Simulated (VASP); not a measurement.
Method: r2SCAN meta-GGA, VASP's PBE PAW potentials (set 64) (plane waves; VASP).

Gaps are without spin-orbit coupling.

```json
{
 "volume_per_atom": "11.57 Å³/atom",
 "band gap (over mesh and band path)": "4.21 eV",
 "smallest direct gap (over mesh and band path)": "4.21 eV"
}
```

### Question
Which relaxed crystal gives these values?
A) ZnF2, P4_2/mnm (136)
B) SrTe, Fm-3m (225)
C) ZnO, P6_3mc (186)
D) BaAlGeH, P3m1 (156)

### Answer
A, ZnF2, P4_2/mnm (136)
